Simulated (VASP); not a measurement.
Wanted: the native input for a VASP 6.6.1 run.

- Task: single point
- Functional: r2SCAN
- Potentials or basis: VASP PAW PBE potentials, release 64 (Ho, N)
- Cutoff: 520 eV
- k mesh: 6 × 6 × 6
- Occupations: gaussian, width 0.05 eV
- Spin: collinear spin, antiferromagnetic start
- Starting moments: [4.0, -4.0, 0.0, 0.0] μB
- Hubbard terms: Ho f U = 4 eV
- Supercell matrix: [0, 1, 1, 1, 0, 1, 1, 1, 0]
- Further INCAR settings: ALGO = Normal; EDIFF = 1e-07; NBANDS = 38

The structure of HoN lies in POSCAR:

```
HoN
1.0
    0.0000000000      2.9492145700      2.9492145700
    2.9492145700      0.0000000000      2.9492145700
    2.9492145700      2.9492145700      0.0000000000
Ho N
2 2
Direct
    0.0000000000      0.0000000000      0.0000000000
    0.5000000000      0.5000000000      0.5000000000
    0.2500000000      0.2500000000      0.2500000000
    0.7500000000      0.7500000000      0.7500000000
```

The cell comes from a database or a generator and needn't be the stable form of this composition.

One way to write it, as run:

INCAR

```
SYSTEM = HoN
  ALGO = Normal
  EDIFF = 1E-7
  ENCUT = 520
  ISIF = 2
  ISMEAR = 0
  ISPIN = 2
  LASPH = .TRUE.
  LCHARG = .FALSE.
  LDAU = .TRUE.
  LDAUJ = 0 0
  LDAUL = 3 -1
  LDAUPRINT = 1
  LDAUTYPE = 2
  LDAUU = 4 0
  LMAXMIX = 6
  LMIXTAU = .TRUE.
  LORBIT = 11
  LREAL = .FALSE.
  LWAVE = .FALSE.
  MAGMOM = 4 -4 0 0
  METAGGA = R2SCAN
  NBANDS = 38
  NELM = 100
  PREC = Accurate
  SIGMA = 0.05
```

KPOINTS

```
k-points
0
G
  6 6 6
  0 0 0
```

Potentials or basis: VASP PAW PBE potentials, release 64 (Ho, N).

Run with:

```bash
$ cat potpaw_PBE.64/Ho/POTCAR potpaw_PBE.64/N/POTCAR > POTCAR
$ mpirun -np 1 vasp_std > vasp.out
```

It gave:

```json
{
  "Pressure": "2.1 GPa",
  "Band gap on the k mesh": "none (metal or under the smearing width)",
  "Net moment": "0.00 μB per cell",
  "Site moments": "Ho +3.81, -3.81; N +0.00 μB",
  "Valence electrons inside the program's atomic spheres": "Ho 18.52; N 3.67"
}
```

Caveat: the magnetic or orbital state may not be the lowest; the PAW data sets were made with another functional, which shifts forces and pressure a little; spin-orbit coupling is left out, which moves the levels of the heavy elements.

Run time: 13 min on 1 thread of Intel(R) Xeon(R) Platinum 8488C (Sapphire Rapids), on a shared host, peak memory 0.26 GiB.
